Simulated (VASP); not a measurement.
All values below come from PBEsol GGA, VASP's PBE PAW potentials (set 64) (plane waves; VASP).

Input for VASP

**KPOINTS_OPT**
```
k-points along high-symmetry lines
15
Line-mode
Reciprocal
  0.000000   0.000000   0.000000 ! GAMMA
  0.500000   0.500000   0.000000 ! S

  0.000000   0.000000   0.000000 ! GAMMA
  0.000000   0.000000   0.500000 ! Z

  0.000000   0.000000   0.000000 ! GAMMA
  0.500000   0.000000   0.000000 ! X

  0.000000   0.000000   0.000000 ! GAMMA
  0.000000   0.500000   0.000000 ! Y

  0.000000   0.000000   0.000000 ! GAMMA
  0.500000   0.000000   0.500000 ! U

  0.000000   0.000000   0.000000 ! GAMMA
  0.000000   0.500000   0.500000 ! T

  0.500000   0.500000   0.000000 ! S
  0.500000   0.500000   0.500000 ! R

  0.000000   0.000000   0.500000 ! Z
  0.500000   0.500000   0.500000 ! R
```

**INCAR**
```
LASPH = .True.   # aspherical one-centre terms
ENCUT = 400   # plane-wave cut-off (eV)
LMAXMIX = 4   # l cut-off of mixed one-centre charges
LWAVE = .True.
ALGO = Normal
EDIFF = 1E-6
SYSTEM = Sn
PREC = Accurate
ISIF = 2   # forces and stress, cell fixed
NELM = 100   # most electronic steps
GGA = PS
LCHARG = .False.
SIGMA = 0.05   # width (eV)
ISMEAR = 0   # Gaussian
LORBIT = 11
LREAL = .False.
```

**KPOINTS**
```
Automatic mesh
0
Gamma
4 5 5
0 0 0
```

### POSCAR
```
Sn
1
    6.2460205270     0.0000000000     0.0000000000
    0.0000000000     4.6675532431     0.0000000000
    0.0000000000     0.0000000000     4.7190101778
Sn
4
Direct
  0.0009621407   0.0000000000   0.0000000000
  0.2490378593   0.0000000000   0.5000000000
  0.5009621407   0.5000000000   0.5000000000
  0.7490378593   0.5000000000   0.0000000000
```

POTCAR, in this order: Sn_d (PBE.64 set). Program: vasp_std.

What VASP printed:

### OUTCAR
```
 ion  position               nearest neighbor table
   1  0.001  0.000  0.000-   4 2.81   4 2.81   2 2.82   2 2.82
   2  0.249  0.000  0.500-   3 2.81   3 2.81   1 2.82   1 2.82
   3  0.501  0.500  0.500-   2 2.81   2 2.81   4 2.82   4 2.82
   4  0.749  0.500  0.000-   1 2.81   1 2.81   3 2.82   3 2.82
  LATTYP: Found a simple orthorhombic cell.
 ALAT       =     4.6675532431
 B/A-ratio  =     1.0110243916
 C/A-ratio  =     1.3381787420
 Subroutine PRICEL returns following result:
  LATTYP: Found a body centered orthorhombic cell.
 ALAT       =     4.6675532431
 B/A-ratio  =     1.0110243916
 C/A-ratio  =     1.3381787420
 Subroutine GETGRP returns: Found  8 space group operations
The static configuration has the point symmetry C_2v.
 The point group associated with its full space group is D_2h.
The dynamic configuration has the point symmetry C_2v.
 Subroutine INISYM returns: Found  8 space group operations
 Subroutine IBZKPT returns following result:
 Found     27 irreducible k-points:

 Following reciprocal coordinates:
            Coordinates               Weight
  0.000000  0.000000  0.000000      1.000000
...
```

File OSZICAR:
```
       N       E                     dE             d eps       ncg     rms          rms(c)
DAV:   1     0.504958042791E+03    0.50496E+03   -0.25423E+04  1816   0.213E+03
DAV:   2     0.475977573100E+02   -0.45736E+03   -0.45338E+03  1782   0.533E+02
DAV:   3    -0.146675444322E+02   -0.62265E+02   -0.61965E+02  2164   0.192E+02
DAV:   4    -0.169929839626E+02   -0.23254E+01   -0.23234E+01  1916   0.436E+01
DAV:   5    -0.170733435832E+02   -0.80360E-01   -0.80357E-01  2757   0.757E+00    0.456E+00
DAV:   6    -0.169309187607E+02    0.14242E+00   -0.89308E-02  2275   0.341E+00    0.263E+00
DAV:   7    -0.168602605530E+02    0.70658E-01   -0.13480E-01  1896   0.327E+00    0.241E-01
DAV:   8    -0.168625557609E+02   -0.22952E-02   -0.17752E-02  2051   0.146E+00    0.938E-02
DAV:   9    -0.168631057893E+02   -0.55003E-03   -0.90989E-04  2497   0.200E-01    0.354E-02
DAV:  10    -0.168631175699E+02   -0.11781E-04   -0.59626E-05  2397   0.477E-02    0.740E-03
DAV:  11    -0.168631216230E+02   -0.40531E-05   -0.66283E-06  1558   0.144E-02    0.211E-03
DAV:  12    -0.168631219538E+02   -0.33083E-06   -0.74207E-07  1357   0.573E-03
   1 F= -.16863122E+02 E0= -.16863114E+02  d E =-.161996E-04
       N       E                     dE             ncg
       N       E                     dE             ncg
       N       E                     dE             ncg
       N       E                     dE             ncg
       N       E                     dE             ncg
```

### OUTCAR
```
------------------------ aborting loop because EDIFF is reached ----------------------------------------
  FORCE on cell =-STRESS in cart. coord.  units (eV):
  Direction    XX          YY          ZZ          XY          YZ          ZX
  --------------------------------------------------------------------------------------
  Total        1.1686662      0.5525126     -0.0150205      0.0000000      0.0000000      0.0000000
  in kB       13.6099792      6.4344169     -0.1749243      0.0000000      0.0000000      0.0000000
  external PRESSURE =       6.6231573 kB  Pullay stress =       0.0000000 kB
  volume of cell :      137.58
      direct lattice vectors                 reciprocal lattice vectors
     6.246020527  0.000000000  0.000000000     0.160101939  0.000000000  0.000000000
     0.000000000  4.667553243  0.000000000     0.000000000  0.214245012  0.000000000
     0.000000000  0.000000000  4.719010178     0.000000000  0.000000000  0.211908846
 POSITION                                       TOTAL-FORCE (eV/Angst)
 -----------------------------------------------------------------------------------
      0.00601      0.00000      0.00000         0.007350      0.000000     -0.000000
      1.55550      0.00000      2.35951        -0.007350     -0.000000      0.000000
      3.12902      2.33378      2.35951         0.007350     -0.000000     -0.000000
      4.67851      2.33378      0.00000        -0.007350     -0.000000      0.000000
 -----------------------------------------------------------------------------------
    total drift:                                0.000000      0.000000      0.000000
  FREE ENERGIE OF THE ION-ELECTRON SYSTEM (eV)
  ---------------------------------------------------
  free  energy   TOTEN  =       -16.8631219538 eV

  energy  without entropy=      -16.8631057542  energy(sigma->0) =      -16.86311385

 total charge

# of ion       s       p       d       tot
------------------------------------------
    1        1.164   1.204   9.969  12.337
    2        1.164   1.204   9.969  12.337
    3        1.164   1.204   9.969  12.337
    4        1.164   1.204   9.969  12.337
--------------------------------------------------
tot          4.655   4.816  39.878  49.349
```
(Selected blocks of OUTCAR.)

The compound is Sn in the diamond structure, grey tin, stable below 13 °C. This cell is a periodic bulk model of a (110) film, with x and y in plane. It is distorted well beyond its nominal in-plane strain of -1 % and -1 %: the ratio of its in-plane edges is 1.338, where the cubic crystal strained equally both ways would keep √2. The stresses belong to this distorted cell on the coarse 4×5×5 mesh, not to cubic grey tin strained by -1 %.
